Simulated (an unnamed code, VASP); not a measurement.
## HfTe2 (1T HfTe2 monolayer) in two plane-wave programs

Wanted: the spread between two codes on one cell, functional and k mesh. Of the first pair: The structure shown is the end of the unnamed-code relaxation below.

Main program and level: unnamed code; plane waves, with VASP 6.6.1 beside it; PBE.

## (1) The starting structure

The cell holds 3 atoms: 1 Hf and 2 Te. Its edges and angles: a = 3.973 Å, b = 3.973 Å, c = 16.610 Å, α = 90.0°, β = 90.0°, γ = 120.0°. As first built, before any earlier steps moved the atoms or strained the cell (in the runner's words): own sheet built from covalent radii; start for a relaxation. Vacuum lies along c.

## (2) the unnamed code: relaxation, PBE

The unnamed code runs on its PAW soft_1 files.

This run makes the geometry at which the two programs are then compared.

input.yaml

```yaml
crystal:
  lattice:
    - [3.9626399499, 0.0, 0.0]
    - [-1.9813199749, 3.4317468626, 0.0]
    - [0.0, 0.0, 16.61]
  atoms:
    - { symbol: Hf, position: [0.0, 0.0, 0.5] }
    - { symbol: Te, position: [0.3333333333, 0.6666666667, 0.6073462056] }
    - { symbol: Te, position: [0.6666666667, 0.3333333333, 0.3926537944] }
kpoints:
  mp_grid: { grid: [7, 7, 1] }
scf:
  occupations: { method: fermi_dirac, width: 0.05 }
  max_iter: 100
  lower_state_search: "off"
hamiltonian:
  xc: pbe
  pseudopotentials: { kind: paw, paw: { folder: soft_1 } }
relax:
  adjacent_minimum: "off"
  f_tol: 0.01
  max_steps: 60
  cell: { fix: [c, alpha, beta] }
```

Launch:

```console
$ dft run input.yaml --threads 4 --pin off --max-ram 10240MiB --backend cpu --events-out ev --progress --plain --runs-dir out
```

Numbers of over 12 decimals in the logs are rounded to 6 here.

Log:

```text
Engine: dft, aarch64-unknown-linux-gnu
Pseudopotentials: kind: paw
Pseudopotential: Hf, paw, valence charge 26, recommended cutoff 420 eV (normal), soft_1/Hf.paw
Pseudopotential: Te, paw, valence charge 16, recommended cutoff 420 eV (normal), soft_1/Te.paw
Functional definition: PBE
  parameter kappa = 0.804
  parameter beta = 0.066725
  exchange = pbe_x(kappa = kappa, mu = beta*pi^2/3)
  correlation = pbe_c(beta = beta)
Crystal: 3 atoms, lattice volume = 225.876 Å³
Basis set: ecut = 420 eV, 4459 PW (Γ), exchange–correlation on 54×54×240 points (8 copies of the dense FFT grid, shifted against one another)
Bands: 35, of which v1, the nominal top of the filled ones, is band 29 counted from 1 (28 counted from 0)
Symmetry: 12 space group operations
Space group: P-3m1 (ITA 164), of the structure as read, at distance tolerance 6.1e-5 Å
k-points: 8 of 49
Non-local potential: Hf, projectors of the file, l = 0: 3, l = 1: 2, l = 2: 2, l = 3: 3
Non-local potential: Te, projectors of the file, l = 0: 2, l = 1: 2, l = 2: 2, l = 3: 1
PAW form: soft (Blöchl's): semilocal exchange-correlation on the pseudo side does not see the compensation charge
PAW one-centre angular grid: Hf, 590 points (default); XC on 64 Gauss nodes
PAW one-centre angular grid: Te, 590 points (default); XC on 64 Gauss nodes
Initial density: superposition of atomic densities (neutral atoms: chi_scale 0, normalization atom)
Initial wavefunctions: pseudopotential atomic-orbital guess
Functional: x = pbe(κ = 0.804, μ = 0.219515), c = pbe(β = 0.066725)
iter 1 solved again at ethr=2.08e-3 eV; its pass at ethr=3.10e-3 eV (dr2=1.21e0 eV) is discarded
SCF iter   1: F=—  HF=-29685.039068 eV  |F-HF|=—  |Δ(HF+E_count)|=         —  Δρ=1.89e-2  dr2=1.19e0  ethr=2.08e-3  ⟨swp⟩=1.0  Hψ=1616  notcnv=0
preconditioner: auto → LDOS  [insulator: Δε(μ)=0.618 eV  Ē_g=11.094 eV  σ=0.050 eV  W_gap=0.64  n_scr=52 (ndim 8)  ℏωp=13.5 eV  f_vac=0.573  D(μ)=1.20/eV (n_scr^D=4)  ε∞_Penn≈2.5  β→1.0]
SCF iter   2: F=—  HF=-29684.880605 eV  |F-HF|=—  |Δ(HF+E_count)|=   1.58e-1  Δρ=1.02e-2  dr2=4.05e-1  ethr=2.06e-3  ⟨swp⟩=4.4  Hψ=934  notcnv=0  defer=3
SCF iter   3: F=—  HF=-29684.801012 eV  |F-HF|=—  |Δ(HF+E_count)|=   7.96e-2  Δρ=4.39e-3  dr2=7.62e-2  ethr=6.98e-4  ⟨swp⟩=3.4  Hψ=594  notcnv=0  defer=3
SCF iter   4: F=—  HF=-29684.769575 eV  |F-HF|=—  |Δ(HF+E_count)|=   3.14e-2  Δρ=1.60e-3  dr2=9.87e-3  ethr=1.31e-4  ⟨swp⟩=2.0  Hψ=574  notcnv=0  defer=7
SCF iter   5: F=—  HF=-29684.767261 eV  |F-HF|=—  |Δ(HF+E_count)|=   2.31e-3  Δρ=4.95e-4  dr2=8.66e-4  ethr=1.70e-5  ⟨swp⟩=2.0  Hψ=516  notcnv=0  defer=7
SCF iter   6: F=—  HF=-29684.766977 eV  |F-HF|=—  |Δ(HF+E_count)|=   2.84e-4  Δρ=1.25e-4  dr2=2.54e-5  ethr=1.49e-6  ⟨swp⟩=2.0  Hψ=511  notcnv=0  defer=7
SCF iter   7: F=—  HF=-29684.767017 eV  |F-HF|=—  |Δ(HF+E_count)|=   4.04e-5  Δρ=3.97e-5  dr2=2.64e-6  ethr=4.38e-8  ⟨swp⟩=2.0  Hψ=381  notcnv=0  defer=7
SCF iter   8: F=-29684.767021 eV  HF=-29684.767021 eV  |F-HF|=6.83e-8  |Δ(HF+E_count)|=   3.53e-6  Δρ=5.25e-6  dr2=6.59e-8  ethr=1.72e-10  ⟨swp⟩=4.2  Hψ=1291  notcnv=0
SCF 1 converged in 8 iterations: F = -29684.767021 eV  dr2 = 6.59e-8
  greatest PAW one-centre occupation: 0.999 electrons in one spin orbital (limit 2), on the Hf atom at site 0 (counted from 0), in its partial waves of l = 0
relax step   1: F+E_penalty+E_count = -29684.76702087 eV  Δ(F+E_penalty+E_count) = +0.000e0 eV  max|allowed force component| = 4.500e-2 eV/Å  Δτ_max = 0.0000 Å  P = +0.009 GPa  Ω = 225.876 Å³  fix = [c, alpha, beta]  reactions: c -0.114 GPa  (8 SCF iters, dr2 threshold 1.00e-7 eV, accepted)
[...]
relax step   2: F+E_penalty+E_count = -29684.76640560 eV  Δ(F+E_penalty+E_count) = +6.153e-4 eV  max|allowed force component| = 1.017e-1 eV/Å  Δτ_max = 0.0232 Å  P = +0.132 GPa  Ω = 227.826 Å³  energy of the carried Pulay correction = -1.473e-4 eV  fix = [c, alpha, beta]  (6 SCF iters, dr2 threshold 1.27e-7 eV, rejected (line search))
[...]
relax step   3: F+E_penalty+E_count = -29684.76766599 eV  Δ(F+E_penalty+E_count) = -6.451e-4 eV  max|allowed force component| = 7.366e-3 eV/Å  Δτ_max = 0.0101 Å  P = +0.023 GPa  Ω = 227.073 Å³  energy of the carried Pulay correction = -9.063e-5 eV  fix = [c, alpha, beta]  reactions: c +0.018 GPa  (8 SCF iters, accepted)
[...]
relax step   4: F+E_penalty+E_count = -29684.76775841 eV  Δ(F+E_penalty+E_count) = -9.242e-5 eV  max|allowed force component| = 7.327e-3 eV/Å  Δτ_max = 0.0000 Å  P = +0.023 GPa  Ω = 227.073 Å³  fix = [c, alpha, beta]  reactions: c +0.018 GPa  stress off target by 2.59e-2 GPa on what of the cell is left free  SCF on the basis re-selected at this cell (its energy is not comparable with the rows above)  (6 SCF iters)
basis re-selected at this cell: Δ(F+E_penalty+E_count) = -9.242e-5 eV, ΔP = +0.000 GPa vs the last step (what re-selecting the basis moved, of the pressure what is left beyond the Pulay correction that the steps carried, after the strain that the cell walked since its last selection, with what the two solves' SCF thresholds leave and, on support functions, any second-order correction that the steps lacked; it is no m [...]
SCF converged after 6 iterations
Free energy (F): -29684.767758 eV
Harris-Foulkes:  -29684.767758 eV  (|F-HF|=1.36e-9)
Internal energy: -29684.759619 eV  (E = F + TS)
E sigma→0 (E₀):  -29684.763689 eV
Entropy (-TS):   -0.008140 eV (-2.713 meV/atom)
Fermi energy:    1.458837 eV
--- Per-component energies (eV) ---
  E_band       = -1212.275557
  E_kinetic    = 748.508758
  E_local      = -41249.154812  (includes V_loc(G=0)·N_el)
  E_nonlocal   = 193.089438
  E_hartree    = 20202.653647
  E_xc         = -509.181337
  E_vxc        = -455.729318  (∫ρ·V_xc dr)
  E_paw        = -17041.922393  (= ΣΔE_a)
  E_vpaw       = -854.297557  (= ΣTr[D̂ρ^β])
  E_aug_tail   = 0.000260  (compensation charges beyond the density's cutoff)
  E_ewald      = 7971.246821
  E_smearing   = -0.008140  (= −TS)
  E_closure    = 0.000000  (closes the sum)
  Σ components = -29684.767758   (vs F -29684.767758, Δ=0.00e0)
--- Forces (eV/Å), atoms counted from 1 ---
  atom   1  Hf     0.00000000     0.00000000     0.00000000
  atom   2  Te     0.00000000     0.00000000     0.00732701
  atom   3  Te    -0.00000000    -0.00000000    -0.00732701
  max |Σ_I F_I| component: 7.89e-30 eV/Å
--- Stress (GPa, compression-positive) ---
        0.025904       0.000000      -0.000000
        0.000000       0.025904       0.000000
       -0.000000       0.000000       0.018298
  P = ⅓ Tr σ = 0.0234 GPa (0.234 kbar)
--- Relaxed structure (3 steps of the walk, 2 accepted, 1 SCFs on fresh bases) ---
  F+E_penalty+E_count = -29684.76775841 eV   max|allowed force component| = 7.327e-3 eV/Å   (the final SCF, on the basis selected at the relaxed cell)
  cell:  # Å, volume = 227.0725 Å³
    - [3.973124, -2.8943919169250917e-11, 0]
    - [-1.986562, 3.440827, 0]
    - [0, 0, 16.61]
  atoms:
    - { symbol: Hf, position: [0, 0, 0.500000] }
    - { symbol: Te, position: [0.333333, 0.666667, 0.606739] }
    - { symbol: Te, position: [0.666667, 0.333333, 0.393261] }
```

It took 3.4 s on 4 threads of Arm Neoverse V2, shared host; peak memory 0.53 GiB.

Reading the cycles: dr2 is the Hartree energy of the density residual (eV), the measure of convergence; HF is the Harris–Foulkes estimate of the energy, which meets the free energy F at convergence.

## (3) VASP: single point, PBE, cell relaxed in part, pair 1

The same cell, functional, mesh and smearing now go to VASP, with its own data sets.

Lines of VASP's logs that name or quote its potential files are left out.

INCAR

```
SYSTEM = HfTe2
PREC = Accurate
ENCUT = 500
EDIFF = 1E-06
NELM = 120
ISMEAR = -1
SIGMA = 0.05
LREAL = .FALSE.
ALGO = Normal
GGA = PE
NBANDS = 17
LASPH = .TRUE.
LORBIT = 11
LWAVE = .FALSE.
LCHARG = .FALSE.
ISIF = 2
GGA_COMPAT = .FALSE.
```

POSCAR

```
HfTe2
1.0
    3.9731244942      0.0000000000      0.0000000000
   -1.9865622471      3.4408267444      0.0000000000
    0.0000000000      0.0000000000     16.6100000000
Hf Te
1 2
Direct
    0.0000000000      0.0000000000      0.5000000000
    0.3333333333      0.6666666667      0.6067393096
    0.6666666667      0.3333333333      0.3932606904
```

KPOINTS

```
Automatic mesh
0
Gamma
7 7 1
0 0 0
```

The projector-augmented-wave data sets are Hf_pv and Te (PBE family, release 64).

Launch:

```console
$ mpirun -np 1 vasp_std
```

Log:

```text
[banner, memory and clock lines left out]
running    1 mpi-ranks, on    1 nodes
 distrk:  each k-point on    1 cores,    1 groups
 distr:  one band on    1 cores,    1 groups

 POSCAR found type information on POSCAR HfTe
 POSCAR found :  2 types and       3 ions
 LDA part: xc-table for (Slater+PW92), standard interpolation
 POSCAR, INCAR and KPOINTS ok, starting setup
 FFT: planning ... GRIDC
 FFT: planning ... GRID_SOFT
 FFT: planning ... GRID
 WAVECAR not read
 entering main loop
       N       E                     dE             d eps       ncg     rms          rms(c)
DAV:   1     0.823908793307E+02    0.82391E+02   -0.94987E+03   336   0.949E+02
DAV:   2    -0.128048133471E+02   -0.95196E+02   -0.92547E+02   354   0.160E+02
DAV:   3    -0.195193087348E+02   -0.67145E+01   -0.66687E+01   391   0.406E+01
DAV:   4    -0.197015474616E+02   -0.18224E+00   -0.18209E+00   447   0.698E+00
DAV:   5    -0.197034553045E+02   -0.19078E-02   -0.19076E-02   439   0.749E-01    0.412E+01
DAV:   6    -0.187650474726E+02    0.93841E+00   -0.31503E+00   291   0.770E+00    0.299E+01
DAV:   7    -0.187424754518E+02    0.22572E-01   -0.17293E+00   349   0.660E+00    0.891E+00
DAV:   8    -0.186709062160E+02    0.71569E-01   -0.28122E-01   342   0.253E+00    0.102E+00
DAV:   9    -0.186665643931E+02    0.43418E-02   -0.37329E-02   395   0.963E-01    0.606E-01
DAV:  10    -0.186661448060E+02    0.41959E-03   -0.60684E-03   398   0.377E-01    0.322E-01
DAV:  11    -0.186659541241E+02    0.19068E-03   -0.42620E-04   376   0.103E-01    0.134E-01
DAV:  12    -0.186657553539E+02    0.19877E-03   -0.40723E-04   387   0.868E-02    0.454E-02
DAV:  13    -0.186656980296E+02    0.57324E-04   -0.58343E-05   325   0.303E-02    0.435E-02
DAV:  14    -0.186658058698E+02   -0.10784E-03   -0.27029E-05   327   0.227E-02    0.525E-02
DAV:  15    -0.186658273259E+02   -0.21456E-04   -0.57290E-05   352   0.246E-02    0.171E-02
DAV:  16    -0.186659048153E+02   -0.77489E-04   -0.29201E-06   349   0.728E-03    0.201E-02
DAV:  17    -0.186659673833E+02   -0.62568E-04   -0.22565E-06   327   0.507E-03    0.141E-02
DAV:  18    -0.186659897286E+02   -0.22345E-04   -0.67752E-07   275   0.270E-03    0.684E-03
DAV:  19    -0.186660028690E+02   -0.13140E-04   -0.66053E-07   254   0.248E-03    0.289E-03
DAV:  20    -0.186660036479E+02   -0.77887E-06   -0.36827E-08   270   0.803E-04
   1 F= -.18666004E+02 E0= -.18661927E+02  d E =-.815284E-02
```

Parts of OUTCAR (step 3):

```text
ion  position               nearest neighbor table
   1  0.000  0.000  0.500-   2 2.90   3 2.90   3 2.90   2 2.90   3 2.90   2 2.90
   2  0.333  0.667  0.607-   1 2.90   1 2.90   1 2.90
   3  0.667  0.333  0.393-   1 2.90   1 2.90   1 2.90

  LATTYP: Found a hexagonal cell.
 ALAT       =     3.9731244942
 C/A-ratio  =     4.1805888600

 Subroutine GETGRP returns: Found 12 space group operations
 (whereof 12 operations were pure point group operations)

The static configuration has the point symmetry D_3d.

 Found      8 irreducible k-points:

   k-points           NKPTS =      8   k-points in BZ     NKDIM =      8   number of bands    NBANDS=     17

   dimension x,y,z NGX =    30 NGY =   30 NGZ =  126
   dimension x,y,z NGXF=    60 NGYF=   60 NGZF=  252

   ENCUT  =  500.0 eV  36.75 Ry    6.06 a.u.   7.24  7.24 30.28*2*pi/ulx,y,z

   NELECT =      22.0000    total number of electrons

 k-points in reciprocal lattice and weights: Automatic mesh
   0.00000000  0.00000000  0.00000000       0.020
   0.14285714  0.00000000  0.00000000       0.122
   0.28571429 -0.00000000  0.00000000       0.122
   0.42857143 -0.00000000  0.00000000       0.122
   0.14285714  0.14285714  0.00000000       0.122
   0.28571429  0.14285714  0.00000000       0.245
   0.42857143  0.14285714  0.00000000       0.122
   0.28571429  0.28571429  0.00000000       0.122

 average (electrostatic) potential at core
       1 -44.1989       2 -94.6750       3 -94.6750

 E-fermi :  -0.6858

 k-point     1 :       0.0000    0.0000    0.0000
  band No.  band energies     occupation
    ...
      5     -11.6162      2.00000
      6      -5.1287      2.00000
      7      -2.7271      2.00000
      8      -2.7271      2.00000
      9      -2.0994      2.00000
     10      -0.3588      0.00288
     11      -0.3588      0.00288
     12       0.2287      0.00000
     13       0.2287      0.00000
     14       0.3098      0.00000
    ...

 k-point     2 :       0.1429    0.0000    0.0000
  band No.  band energies     occupation
    ...
      7      -3.3917      2.00000
      8      -2.6753      2.00000
      9      -1.9695      2.00000
     10      -1.7029      2.00000
     11      -1.0735      1.99914
     12       0.0716      0.00000
     13       0.9345      0.00000
     14       0.9710      0.00000
     15       2.5700      0.00000
     16       3.2565      0.00000
    ...

 k-point     3 :       0.2857   -0.0000    0.0000
  band No.  band energies     occupation
    ...
      7      -4.0583      2.00000
      8      -3.5623      2.00000
      9      -2.6816      2.00000
     10      -1.9247      2.00000
     11      -1.6262      2.00000
     12      -0.4064      0.00745
     13       1.4398      0.00000
     14       1.4859      0.00000
     15       2.7589      0.00000
     16       3.3266      0.00000
    ...

  Total       -0.0744022     -0.0744022     -0.0718802     -0.0000000     -0.0000000      0.0000000
  in kB       -0.5249670     -0.5249670     -0.5071721     -0.0000000     -0.0000000      0.0000000
  external PRESSURE =      -0.5190354 kB  Pullay stress =       0.0000000 kB

  energy-cutoff  :      500.00
  volume of cell :      227.07
      direct lattice vectors                 reciprocal lattice vectors
     3.973124494  0.000000000  0.000000000     0.251691081  0.145313914  0.000000000
    -1.986562247  3.440826744  0.000000000     0.000000000  0.290627827  0.000000000
     0.000000000  0.000000000 16.610000000     0.000000000  0.000000000  0.060204696

 POSITION                                       TOTAL-FORCE (eV/Angst)
 -----------------------------------------------------------------------------------
      0.00000      0.00000      8.30500         0.000000      0.000000     -0.000000
     -0.00000      2.29388     10.07794         0.000000      0.000000     -0.018148
      1.98656      1.14694      6.53206        -0.000000     -0.000000      0.018148
 -----------------------------------------------------------------------------------
    total drift:                               -0.000000      0.000000     -0.000000

  FREE ENERGIE OF THE ION-ELECTRON SYSTEM (eV)
  ---------------------------------------------------
  free  energy   TOTEN  =       -18.6660036479 eV

  energy  without entropy=      -18.6578508066  energy(sigma->0) =      -18.66192723

 total charge
# of ion       s       p       d       tot
------------------------------------------
    1        0.301   6.397   1.421   8.118
    2        1.372   2.047   0.030   3.448
    3        1.372   2.047   0.030   3.448
--------------------------------------------------
tot          3.044  10.491   1.480  15.015

[... 3 further parts left out ...]
```

Harder data sets than Hf_pv exist (the GW ones), and pressures, volumes and forces can shift noticeably with them.

## (4) Side by side

Known differences besides the potentials themselves: the data sets hold 58 valence electrons in the unnamed code (on its PAW soft_1 files) and 22 in VASP; the cutoff is 420 eV in the unnamed code and 500 eV in VASP; the unnamed code's pressure holds a Pulay correction, VASP's none. Total energies have different zeros and are not compared.

Compared:

```tsv
quantity	unnamed code	VASP	difference
pressure (GPa)	0.02	-0.05	+0.08
```

The largest component of a force difference here is 25 meV/Å. Where the cell holds vacuum, a pressure given here is an average over it and none of the material.

## (5) the unnamed code: relaxation, PBE

The two programs are compared at the cell with which this relaxation starts, whose forces are those of its first step.

The structure compared here is the start of the unnamed-code relaxation; VASP solves that cell, so the two are compared at the walk's first step.

input.yaml, the sections that differ from step 2:

```yaml
crystal:
  lattice:
    - [4.29436, 0.0, 0.0]
    - [-2.14718, 3.719025, 0.0]
    - [0.0, 0.0, 16.61]
  atoms:
    - { symbol: Hf, position: [0.0, 0.0, 0.5] }
    - { symbol: Te, position: [0.33333333, 0.66666667, 0.60873186] }
    - { symbol: Te, position: [0.66666667, 0.33333333, 0.39126814] }
kpoints:
  mp_grid: { grid: [5, 5, 1] }
relax:
  adjacent_minimum: "off"
  f_tol: 0.05
  max_steps: 40
  cell: { fix: [c, alpha, beta] }
# scf, hamiltonian: as in step 2
```

Launch:

```console
$ dft run input.yaml --threads 4 --pin off --max-ram 10240MiB --backend cpu --events-out ev --progress --plain --runs-dir out
```

Log:

```text
[...]
Crystal: 3 atoms, lattice volume = 265.276 Å³
Basis set: ecut = 420 eV, 5173 PW (Γ), exchange–correlation on 60×60×240 points (8 copies of the dense FFT grid, shifted against one another)
Bands: 35, of which v1, the nominal top of the filled ones, is band 29 counted from 1 (28 counted from 0)
Symmetry: 12 space group operations
[...]
k-points: 5 of 25
[...]
-0.000000       0.000000      -0.018063
  P = ⅓ Tr σ = -0.0312 GPa (-0.312 kbar)
--- Relaxed structure (5 steps of the walk, 5 accepted, 1 SCFs on fresh bases) ---
[...]
cell:  # Å, volume = 225.8757 Å³
    - [3.962640, 0.0, 0]
    - [-1.981320, 3.431747, 0]
    - [0, 0, 16.61]
  atoms:
    - { symbol: Hf, position: [0, 0, 0.500000] }
    - { symbol: Te, position: [0.333333, 0.666667, 0.607346] }
    - { symbol: Te, position: [0.666667, 0.333333, 0.392654] }
[key lines of the parts left out:]
SCF converged after 8 iterations
Free energy (F): -29684.730231 eV
Fermi energy:    1.512244 eV
```

Elapsed: 4.7 s, on 4 threads of Arm Neoverse V2, shared host; peak memory 0.52 GiB.

(Continued in part 2 of 2.)

[Lines on the potential files, build, host, timing and source positions are cut from VASP's logs without a mark.]

[Logs are printed without paths, hosts, clocks, repeated set-up lines and the standing remarks that a program may print on its own settings, such as how far it seeks lower states.]

[Hosts, paths, dates, database ids (printed as entryN), source tags and the programs' standing remarks are cut or masked in the printed files.]

[VASP runs that did not converge can be left out without a line of their own.]
